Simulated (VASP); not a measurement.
# BCl (P6/mmm) in VASP: a series of runs, part 2 of 2

VASP 6.6.1.

**3. Single point, PBE**

This run uses another cell than the first one, of 16.21 Å³/atom.

File INCAR:

```
SYSTEM = BCl
ALGO = Normal
EDIFF = 1E-6
ENCUT = 500
GGA = PE
GGA_COMPAT = .FALSE.
ISIF = 2
ISMEAR = 0
LASPH = .TRUE.
LCHARG = .FALSE.
LREAL = .FALSE.
LWAVE = .FALSE.
NBANDS = 12
NELM = 120
PREC = Accurate
SIGMA = 0.1
```

File KPOINTS:

```
k-points
0
G
  24 24 14
  0 0 0
```

File POSCAR:

```
BCl
1.0
    3.1096625306      0.0000000000      0.0000000000
   -1.5548312653      2.6930467487      0.0000000000
    0.0000000000      0.0000000000      3.8707891056
B Cl
1 1
Direct
    0.0000000000      0.0000000000      0.0000000000
    0.0000000000      0.0000000000      0.5000000000
```

Potentials or basis: VASP PAW PBE potentials, release 64 (B, Cl).

Run with:

```bash
$ cat potpaw_PBE.64/B/POTCAR potpaw_PBE.64/Cl/POTCAR > POTCAR
$ mpirun -np 1 vasp_std > vasp.out
```

It took 78 s on 1 thread of Intel Xeon 8481C, shared host; peak memory 0.27 GiB.

Results (log left out):

```yaml
Free_energy: -5.7028 eV
Pressure: -0.1 GPa
Band_gap_on_the_k_mesh: zero (bands 5 and 6 overlap by 2.84 eV)
```

Stress tensor (GPa, compression positive):
```
-0.19  0.00  0.00
 0.00 -0.19  0.00
 0.00  0.00  0.06
```

Levels at points of the mesh, in eV from the Fermi level:
```
           k point  band 3  band 4  band 5  band 6  band 7  band 8
(0.00, 0.00, 0.00)   -4.82   -2.68   -2.68    5.29    5.29    6.14
(0.50, 0.00, 0.00)   -7.11   -3.66   -2.38    0.85    4.30    6.12
(0.00, 0.00, 0.50)   -2.20   -2.20    1.87    2.61    3.33    3.33
(0.50, 0.00, 0.50)   -6.24   -3.10   -2.26    2.10    3.47    4.05
```

**4. Single point, PBE**

This run uses another cell than the first one, of 20.13 Å³/atom.

File INCAR:

```
ALGO     = Normal         # electronic algorithm
EDIFF    = 1E-6           # SCF threshold, eV
ENCUT    = 500            # plane-wave cutoff, eV
GGA      = PE             # functional
GGA_COMPAT= F            
ISIF     = 2              # what is computed and relaxed
ISMEAR   = 0              # smearing method
LASPH    = T              # aspherical terms in the spheres
LCHARG   = F              # write CHGCAR
LREAL    = F              # projectors in reciprocal space
LWAVE    = F              # write WAVECAR
NBANDS   = 12             # bands
NELM     = 120            # most SCF steps
PREC     = Accurate       # precision mode
SIGMA    = 0.1            # smearing width, eV
```

File KPOINTS:

```
k-points
0
Gamma
  6 6 4
```

File POSCAR:

```
BCl
1.0
    3.4125488900      0.0000000000      0.0000000000
   -1.7062744400      2.9553540300      0.0000000000
    0.0000000000      0.0000000000      3.9912436700
B Cl
1 1
Direct
    0.0000000000      0.0000000000      0.0000000000
    0.0000000000      0.0000000000      0.5000000000
```

Potentials or basis: VASP PAW PBE potentials, release 64 (B, Cl).

Run with:

```bash
$ cat potpaw_PBE.64/B/POTCAR potpaw_PBE.64/Cl/POTCAR > POTCAR
$ mpirun -np 1 vasp_std > vasp.out
```

OUTCAR:

```text
EDIFF = 1E-6
   ENCUT = 500
   GGA = PE
   ISIF = 2
   ISMEAR = 0
   LASPH = T
   LREAL = F
   NELM = 120
   PREC = Accurate

 ion  position               nearest neighbor table
   1  0.000  0.000  0.000-   2 2.00   2 2.00
   2  0.000  0.000  0.500-   1 2.00   1 2.00

  LATTYP: Found a hexagonal cell.
 ALAT       =     3.4125488900
 C/A-ratio  =     1.1695784584

  Lattice vectors:

 A1 = (   3.4125488900,   0.0000000000,   0.0000000000)
 A2 = (  -1.7062744400,   2.9553540300,   0.0000000000)
 A3 = (   0.0000000000,   0.0000000000,   3.9912436700)

Analysis of symmetry for initial positions (statically):
=====================================================================
 Subroutine PRICEL returns:
 Original cell was already a primitive cell.

 Routine SETGRP: Setting up the symmetry group for a
 hexagonal supercell.

 Subroutine GETGRP returns: Found 24 space group operations
 (whereof 24 operations were pure point group operations)
 out of a pool of 24 trial point group operations.

The static configuration has the point symmetry D_6h.

[... 166 lines left out ...]
      1     -15.0584      2.00000
      2      -5.4562      2.00000
      3      -2.1746      2.00000
      4      -0.9470      2.00000
      5      -0.9470      2.00000
      6       6.5288      0.00000
      7       6.5288      0.00000
      8       7.5177      0.00000
      9      12.5564      0.00000
     10      12.5564      0.00000
     11      13.2963      0.00000
     12      14.7443      0.00000
[... 286 lines left out ...]
 k-point    21 :       0.3333    0.3333    0.5000
  band No.  band energies     occupation
      1     -14.2889      2.00000
      2      -6.5143      2.00000
      3      -2.3373      2.00000
      4      -2.3373      2.00000
      5       1.7876      1.99999
      6       1.7876      1.99999
      7       5.5197      0.00000
      8       5.8343      0.00000
      9      12.7284      0.00000
     10      12.7284      0.00000
     11      15.0864      0.00000
     12      15.0864      0.00000

------------------------ aborting loop because EDIFF is reached ----------------------------------------

  FORCE on cell =-STRESS in cart. coord.  units (eV):
  Direction    XX          YY          ZZ          XY          YZ          ZX
  --------------------------------------------------------------------------------------
  -------------------------------------------------------------------------------------
  Total       -0.3640305     -0.3640305      0.2594800     -0.0000000      0.0000000      0.0000000
  in kB      -14.4894436    -14.4894436     10.3280368     -0.0000000      0.0000000      0.0000000
  external PRESSURE =      -6.2169501 kB  Pullay stress =       0.0000000 kB

 VOLUME and BASIS-vectors are now :
 -----------------------------------------------------------------------------
  energy-cutoff  :      500.00
  volume of cell :       40.25
      direct lattice vectors                 reciprocal lattice vectors
     3.412548890  0.000000000  0.000000000     0.293036095  0.169184468  0.000000000
    -1.706274440  2.955354030  0.000000000     0.000000000  0.338368936  0.000000000
     0.000000000  0.000000000  3.991243670     0.000000000  0.000000000  0.250548471

 POSITION                                       TOTAL-FORCE (eV/Angst)
 -----------------------------------------------------------------------------------
      0.00000      0.00000      0.00000        -0.000000      0.000000      0.000000
      0.00000      0.00000      1.99562         0.000000      0.000000      0.000000
 -----------------------------------------------------------------------------------
    total drift:                               -0.000000     -0.000000      0.000000

  FREE ENERGIE OF THE ION-ELECTRON SYSTEM (eV)
  ---------------------------------------------------
  free  energy   TOTEN  =        -5.6455400800 eV

  energy  without entropy=       -5.6438420231  energy(sigma->0) =       -5.64469105
```

Wall time 5.4 s (1 thread of Intel Xeon 8481C, shared host); peak memory 0.15 GiB.

What came out:

| Property | Result |
| --- | --- |
| Free energy | -5.6455 eV |
| Pressure | -0.6 GPa |
| Band gap on the k mesh | zero (bands 5 and 6 overlap by 2.15 eV) |

Stress tensor (GPa, compression positive):
```
-1.45  0.00  0.00
 0.00 -1.45  0.00
 0.00  0.00  1.03
```

Levels at points of the mesh, in eV from the Fermi level:
```
           k point  band 2  band 3  band 4  band 5  band 6  band 7  band 8  band 9
(0.00, 0.00, 0.00)   -7.56   -4.28   -3.05   -3.05    4.43    4.43    5.41   10.45
(0.50, 0.00, 0.00)   -7.16   -5.89   -3.66   -2.73    1.39    3.76    6.16    7.52
(0.00, 0.00, 0.50)   -9.66   -2.61   -2.61    1.84    2.66    2.66    2.91    6.68
(0.50, 0.00, 0.50)   -8.74   -5.12   -3.16   -1.29    1.81    3.35    3.38    7.63
```

Caveat: the k points lie up to 0.39 Å⁻¹ apart, too coarse for converged energies and pressures of a metal; this functional lacks dispersion, which binds layers or chains, so the pressure and a relaxed spacing across them are unreliable.

**5. Relaxation of cell and atoms, PBE**

This run uses another cell than the first one, of 20.13 Å³/atom.

File INCAR:

```
PREC = Accurate
ENCUT = 500
EDIFF = 1E-7
ISMEAR = 0
SIGMA = 0.1
LREAL = False
LASPH = True
NELM = 120
ALGO = Normal
ISIF = 3
LWAVE = False
LCHARG = False
GGA = PE
IBRION = 2
NSW = 90
EDIFFG = -0.04
GGA_COMPAT = False
NELMIN = 4
```

File KPOINTS:

```
Automatic mesh
0
Gamma
  6 6 4
```

POSCAR is that of step 4.

Run with:

```bash
$ cat potpaw_PBE.64/B/POTCAR potpaw_PBE.64/Cl/POTCAR > POTCAR
$ mpirun -np 1 vasp_std > vasp.out
```

Run time: 1.8 min. Hardware: 1 thread of Intel Xeon (Emerald Rapids), shared host; peak memory 0.16 GiB.

Results (log left out):

| Item | Value |
| --- | --- |
| Free energy | -5.6770 eV |
| Relaxed volume | 17.16 Å³/atom |
| Relaxed cell | a = 3.171 Å, b = 3.171 Å, c = 3.940 Å, α = 90.00°, β = 90.00°, γ = 120.00° |
| Space group after relaxing (to 0.1 Å) | P6/mmm (No. 191) |
| Energy gained by relaxing | 15.7 meV/atom |
| Ionic steps | 10 |
| Pressure after relaxing | -0.2 GPa |
| Band gap on the k mesh | zero (bands 5 and 6 overlap by 2.48 eV) |

Stress tensor (GPa, compression positive):
```
-0.24  0.00  0.00
 0.00 -0.24  0.00
 0.00  0.00 -0.04
```

Step by step:
| step | energy change (eV) | largest force (eV/Å) | pressure (GPa) | volume (Å³) |
| --- | --- | --- | --- | --- |
| 1 | 0.0000 | 0.0000 | -0.64 | 40.25 |
| 2 | -0.0058 | 0.0000 | -1.24 | 39.78 |
| 3 | -0.0070 | 0.0000 | -1.62 | 39.47 |
| 4 | -0.0103 | 0.0000 | -1.52 | 39.03 |
| 5 | -0.0185 | 0.0000 | -1.23 | 37.72 |
| 6 | -0.0277 | 0.0000 | -0.93 | 35.20 |
| 7 | -0.0007 | 0.0000 | 0.86 | 30.45 |
| 8 | -0.0288 | 0.0000 | -0.85 | 34.53 |
| 9 | -0.0312 | 0.0000 | 0.04 | 34.25 |
| 10 | -0.0314 | 0.0000 | -0.18 | 34.31 |

Final structure:
```cif
data_structure
_symmetry_space_group_name_H-M 'P 1'
_symmetry_Int_Tables_number 1
_cell_length_a 3.1711
_cell_length_b 3.1711
_cell_length_c 3.9401
_cell_angle_alpha 90.000
_cell_angle_beta 90.000
_cell_angle_gamma 120.000
_cell_volume 34.31
loop_
_atom_site_label
_atom_site_type_symbol
_atom_site_fract_x
_atom_site_fract_y
_atom_site_fract_z
_atom_site_occupancy
B1 B 0.00000 0.00000 0.00000 1
Cl1 Cl 0.00000 0.00000 0.50000 1
```

Levels at points of the mesh, in eV from the Fermi level:
```tsv
k point	band 3	band 4	band 5	band 6	band 7	band 8
(0.00, 0.00, 0.00)	-4.63	-2.44	-2.44	5.19	5.19	6.28
(0.50, 0.00, 0.00)	-6.51	-3.33	-2.39	1.05	4.27	6.42
(0.00, 0.00, 0.50)	-2.00	-2.00	1.88	2.80	3.41	3.41
(0.50, 0.00, 0.50)	-5.69	-2.82	-1.83	2.26	3.55	3.85
```

Caveat: the k points lie up to 0.40 Å⁻¹ apart in the final cell, too coarse for converged energies and pressures of a metal.

**6. Summary**

```csv
task,cell,k mesh,gap on the mesh (eV),pressure (GPa)
single point,"a = 3.154, b = 3.154, c = 3.930 Å, angles 90.0, 90.0, 120.0°, 2 atoms",6 × 6 × 4,none,0.0
single point,"a = 3.110, b = 3.110, c = 3.871 Å, angles 90.0, 90.0, 120.0°, 2 atoms",24 × 24 × 14,none,-0.1
single point,"a = 3.413, b = 3.413, c = 3.991 Å, angles 90.0, 90.0, 120.0°, 2 atoms",6 × 6 × 4,none,-0.6
relaxation of cell and atoms,"relaxed from a = 3.413, b = 3.413, c = 3.991 Å, angles 90.0, 90.0, 120.0°, 2 atoms",6 × 6 × 4,none,-0.2
```

Alike in all rows: level PBE; potentials or basis VASP PAW PBE potentials, release 64 (B, Cl); no spin polarisation; cutoff (eV) 500; smearing gaussian 0.1 eV.

Caveats: some runs use coarse meshes; this functional lacks dispersion, which binds layers or chains, so the pressure and a relaxed spacing across them are unreliable (at least some runs).

Absolute energies hang on the potentials; compare differences alone.
